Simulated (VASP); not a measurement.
A convergence study with VASP on W (bcc): one setting is varied, all else stays as given below, so the limit is that of these other settings.

```
CELL_PARAMETERS angstrom
     -1.58000     1.58000     1.58000
      1.58000    -1.58000     1.58000
      1.58000     1.58000    -1.58000
ATOMIC_POSITIONS crystal
  W  0.00000 0.00000 0.00000
```

Computed with PBEsol GGA, VASP's PBE PAW potentials (set 64) (plane waves; VASP 6.6.1). The tightest run used: 550 eV cut-off, 14×14×14 Γ-centred mesh, first-order Methfessel-Paxton smearing of 0.10 eV, potentials W_sv.

Q: The settings run are NBANDS = 8; NBANDS = 9; NBANDS = 11; NBANDS = 15; NBANDS = 23; NBANDS = 39; NBANDS = 71; NBANDS = 135. From which on does the energy per atom stay within 0.001 eV/atom of the tightest run?

A: From NBANDS = 9 on: it is off by 0.0000 there and by no more than 0.001 in any finer run, while NBANDS = 8 is off by 0.0012.
| setting | E (eV/atom) | bands | difference judged (eV/atom) |
|---|---|---|---|
| NBANDS = 8 | -13.7943 | 8 | 0.0012 |
| NBANDS = 9 | -13.7955 | 9 | 0.0000 |
| NBANDS = 11 | -13.7955 | 11 | 0.0000 |
| NBANDS = 15 | -13.7955 | 15 | 0.0000 |
| NBANDS = 23 | -13.7955 | 23 | 0.0000 |
| NBANDS = 39 | -13.7955 | 39 | 0.0000 |
| NBANDS = 71 | -13.7955 | 71 | 0.0000 |
| NBANDS = 135 | -13.7955 | 135 | 0.0000 |

VASP warned of too few bands at NBANDS = 8; NBANDS = 9.

The crystal is elemental W in the bcc structure. The cell was not relaxed at this level.
